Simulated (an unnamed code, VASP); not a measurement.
# Cross-check of Si24H28C25 (H-capped SiC nanowire along [001]) between VASP and the unnamed code

Wanted: the spread between two codes on one cell, functional and k mesh. The cell is taken from a series of runs on this material, whose earlier steps may have relaxed, scaled, displaced or heated it; both programs get it as it stands.

Method: plane waves, with VASP 6.6.1 beside it; PBEsol, in the unnamed code.

## Step 1: Starting point

The cell holds 154 atoms: 48 Si, 50 C and 56 H. Its edges and angles: a = 23.666 Å, b = 23.666 Å, c = 8.720 Å, α = 90.0°, β = 90.0°, γ = 90.0°. It derives from SiC (zinc-blende). As first built, before any earlier steps moved the atoms or strained the cell (in the runner's words): square section of size parameter 5.53 A cut from zinc-blende SiC (a = 4.36 A) along [001], 2 periods, broken bonds capped with H. Vacuum lies along a and b. The structure's axis is c.

## Step 2: VASP: single point, PBEsol

With cell and atoms fixed, the geometry can't cause a difference; cores, projectors, grids and the points listed under the comparison can.

Lines of VASP's logs that name or quote its potential files are left out.

Contents of INCAR:

```
SYSTEM = Si24H28C25
PREC = Accurate
ENCUT = 520
EDIFF = 1E-06
NELM = 120
ISMEAR = 0
SIGMA = 0.05
LREAL = Auto
ALGO = Normal
GGA = PS
NBANDS = 331
LORBIT = 11
LWAVE = .FALSE.
LCHARG = .FALSE.
ISIF = 2
LASPH = .TRUE.
GGA_COMPAT = .FALSE.
EFERMI = MIDGAP
```

Contents of POSCAR:

```
Si24H28C25
1.0
   23.6657870000      0.0000000000      0.0000000000
    0.0000000000     23.6657870000      0.0000000000
    0.0000000000      0.0000000000      8.7200000000
Si C H
48 50 56
Direct
    0.3691410000      0.3045060000      0.2511720000
    0.3691460000      0.3044330000      0.7512850000
    0.3044800000      0.3691480000      0.9991460000
    0.3694810000      0.4345770000      0.2497540000
    0.3044470000      0.3691430000      0.4990570000
    0.3694940000      0.4345630000      0.7495810000
    0.3050330000      0.4999420000      0.9989200000
    0.3694990000      0.5653950000      0.2496140000
    0.3049160000      0.4999760000      0.4985660000
    0.3694620000      0.5654010000      0.7496200000
    0.3043520000      0.6307270000      0.9990160000
    0.3691060000      0.6955160000      0.2510330000
    0.3044020000      0.6308340000      0.4988040000
    0.3690070000      0.6954900000      0.7510660000
    0.4999780000      0.3051650000      0.2515710000
    0.4998710000      0.3051480000      0.7515930000
    0.4345340000      0.3696220000      0.0005550000
    0.4999230000      0.4347890000      0.2504480000
    0.4344990000      0.3695750000      0.5005020000
    0.4998880000      0.4347310000      0.7503790000
    0.4346450000      0.4999770000      0.9998970000
    0.4999120000      0.5653120000      0.2503700000
    0.4346160000      0.4999810000      0.4997810000
    0.4998800000      0.5652400000      0.7503660000
    0.4344170000      0.6303710000      0.0003790000
    0.4998520000      0.6949450000      0.2516650000
    0.4344410000      0.6303760000      0.5005700000
    0.4998560000      0.6948900000      0.7514010000
    0.6307590000      0.3044730000      0.2512220000
    0.6305970000      0.3043300000      0.7510870000
[... 118 atom lines left out ...]
    0.7479050000      0.6295810000      0.0972470000
    0.6955700000      0.7340500000      0.4472400000
    0.7339200000      0.6962090000      0.3042050000
    0.7479340000      0.6295820000      0.5971590000
    0.6956900000      0.7339050000      0.9472050000
    0.7339130000      0.6960640000      0.8040040000
```

Contents of KPOINTS:

```
Automatic mesh
0
Gamma
1 1 1
0 0 0
```

PAW data sets: Si, C and H (PBE family, release 64).

On the command line:

```console
$ export OMP_NUM_THREADS=3
$ mpirun -np 1 vasp_gam
```

The log of the run:

```text
[banner, memory and clock lines left out]
running    1 mpi-ranks, on    1 nodes
[...]
Offloading initialized ...    1 GPUs detected
[...]
|                                                                             |
|               ----> ADVICE to this user running VASP <----                  |
|                                                                             |
|     You enforced a specific xc type in the INCAR file but a different       |
|     [... a line on the potential file left out ...]
|     I HOPE YOU KNOW WHAT YOU ARE DOING!                                     |
|                                                                             |

 LDA part: xc-table for (Slater+PW92), standard interpolation
 POSCAR, INCAR and KPOINTS ok, starting setup
[...]
entering main loop
       N       E                     dE             d eps       ncg     rms          rms(c)
DAV:   1     0.398645729733E+04    0.39865E+04   -0.17595E+05   686   0.108E+03
DAV:   2    -0.365924538101E+03   -0.43524E+04   -0.41496E+04  1004   0.239E+02
DAV:   3    -0.104157736637E+04   -0.67565E+03   -0.66976E+03   892   0.987E+01
DAV:   4    -0.107985703521E+04   -0.38280E+02   -0.38176E+02   940   0.266E+01
[...]
DAV:  26    -0.968364943340E+03   -0.24746E-05   -0.13092E-07   612   0.391E-04    0.339E-04
DAV:  27    -0.968364945146E+03   -0.18059E-05   -0.54022E-08   556   0.306E-04    0.115E-04
DAV:  28    -0.968364946137E+03   -0.99059E-06   -0.29710E-08   572   0.193E-04
   1 F= -.96836495E+03 E0= -.96836495E+03  d E =0.000000E+00
```

From OUTCAR (step 2):

```text
  FREE ENERGIE OF THE ION-ELECTRON SYSTEM (eV)
  ---------------------------------------------------
  free  energy   TOTEN  =      -968.3649461367 eV

  energy  without entropy=     -968.3649461367  energy(sigma->0) =     -968.36494614
```

## Step 3: unnamed code: single point, PBEsol

The unnamed code runs on its PAW soft_1 files.

The same cell, functional, mesh and smearing now go to the unnamed code, which takes its cutoff from its data sets.

Contents of input.yaml:

```yaml
crystal:
  lattice:
    - [23.665786577466115, 0.0, 0.0]
    - [0.0, 23.66578657746611, 0.0]
    - [0.0, 0.0, 8.72]
  atoms:
    - { symbol: Si, position: [0.36914148010858355, 0.30450593208022464, 0.25117183269905435] }
    - { symbol: C, position: [0.30451218395581015, 0.3043388858746764, 0.3754142173139193] }
    - { symbol: Si, position: [0.3691464517708227, 0.30443275815100207, 0.7512850174453072] }
    - { symbol: C, position: [0.3043718786222062, 0.30443167427569406, 0.8750910050873214] }
    - { symbol: Si, position: [0.30447975997310417, 0.3691480562223633, 0.9991464901952282] }
    - { symbol: C, position: [0.3690867342611267, 0.36916555902001863, 0.12515032235502194] }
    - { symbol: Si, position: [0.3694807061911001, 0.4345767182663372, 0.24975405029821532] }
    - { symbol: C, position: [0.3056390574103759, 0.4344859238237017, 0.3780231235761354] }
    - { symbol: Si, position: [0.3044473822386232, 0.36914313458356207, 0.49905711071136816] }
    - { symbol: C, position: [0.3690598984767793, 0.3690837462022823, 0.6251233032533169] }
    - { symbol: Si, position: [0.3694943049141772, 0.43456310092642936, 0.7495812710460954] }
    - { symbol: C, position: [0.3056753899194734, 0.43450044714094294, 0.8781606679495975] }
    - { symbol: Si, position: [0.3050331673680963, 0.49994184297180205, 0.9989204465002945] }
    - { symbol: C, position: [0.36943195790081046, 0.49997616989225924, 0.12541424711488208] }
    - { symbol: Si, position: [0.3694985636278974, 0.5653950453778318, 0.24961438070990813] }
    - { symbol: C, position: [0.3055929293862784, 0.5654453864208107, 0.3778913713977047] }
    - { symbol: Si, position: [0.3049158284058925, 0.49997631746747256, 0.49856557799025475] }
    - { symbol: C, position: [0.369333994386307, 0.49998644205154646, 0.6252698005915597] }
    - { symbol: Si, position: [0.3694620583024734, 0.5654012005954434, 0.7496196068365601] }
    - { symbol: C, position: [0.30561376995737816, 0.5653491130264183, 0.8781422856710469] }
    - { symbol: Si, position: [0.304352063735133, 0.6307265496388548, 0.9990156606151754] }
    - { symbol: C, position: [0.36901300147520266, 0.630838177236482, 0.1250099183126671] }
    - { symbol: Si, position: [0.36910638768138176, 0.6955156736098919, 0.2510332258809924] }
    - { symbol: C, position: [0.304270569128044, 0.6955356465020601, 0.3746206822554315] }
    - { symbol: Si, position: [0.30440169367770514, 0.6308340195677726, 0.4988038841601772] }
    - { symbol: C, position: [0.3689886238542681, 0.6308527097313286, 0.6250705622127143] }
    - { symbol: Si, position: [0.3690066916646473, 0.6954897527028114, 0.751066477143457] }
    - { symbol: C, position: [0.30417785814194165, 0.6953512293461397, 0.8747148445743077] }
    - { symbol: Si, position: [0.49997806101193987, 0.3051648709754945, 0.2515714948118425] }
    - { symbol: C, position: [0.43448781311070583, 0.30571686219404237, 0.3721355698446332] }
[... 118 atom lines left out ...]
    - { symbol: H, position: [0.7479045185047686, 0.6295811355208939, 0.09724672715414025] }
    - { symbol: H, position: [0.6955704871701137, 0.7340502339042194, 0.4472398261180713] }
    - { symbol: H, position: [0.7339195783365074, 0.6962086423053238, 0.30420524592562087] }
    - { symbol: H, position: [0.7479335600075478, 0.6295822616604594, 0.5971587186252727] }
    - { symbol: H, position: [0.6956895788599414, 0.7339047286004412, 0.9472054469690657] }
    - { symbol: H, position: [0.733913014054354, 0.6960642550963803, 0.8040042550733082] }
kpoints:
  mp_grid:
    grid: [1, 1, 1]
hamiltonian:
  xc: pbesol
  pseudopotentials:
    kind: paw
    xc_functional: pbe
    paw:
      folder: "./paw"
scf:
  occupations:
    method: gaussian
    width: 0.05
output:
  forces: true
  eigenvalues: true
```

On the command line:

```console
$ python trend.py
```

This run, without the script's others, took 42 s on 8 threads of Arm Neoverse V2, shared host.

## Step 4: Comparison

Known differences besides the potentials themselves: the unnamed code makes its cores anew for this functional, VASP keeps those of its PBE data sets; the unnamed code takes its cutoff from its data sets, VASP runs at 520 eV. Total energies have different zeros and are not compared.

Both answers:

| quantity | unnamed code | VASP | difference |
| --- | --- | --- | --- |
| gap on the k mesh (eV) | 2.489 | 2.480 | +0.009 |

The largest component of a force difference here is 32 meV/Å. A gap on the mesh is an upper bound, since the band edges may lie between its points. Where the cell holds vacuum, a pressure given here is an average over it and none of the material.

## Step 5: What came out

* difference in gap on the k mesh (single point, PBEsol): 0.0093 eV
* r.m.s. force difference (single point, PBEsol): 11 meV/Å

The r.m.s. force difference is 11 meV/Å (single point, PBEsol), at about the 12 meV/Å picked in this series as the mark of a large difference. Such differences can come from data sets, numerical settings and the points named under the comparisons, not from the functional's error against experiment.

[Lines on the potential files, build, host, timing and source positions are cut from VASP's logs without a mark.]

[Logs are printed without paths, hosts, clocks, repeated set-up lines and the standing remarks that a program may print on its own settings, such as how far it seeks lower states.]

[Hosts, paths, dates, database ids (printed as entryN), source tags and the programs' standing remarks are cut or masked in the printed files.]

[VASP runs that did not converge can be left out without a line of their own.]
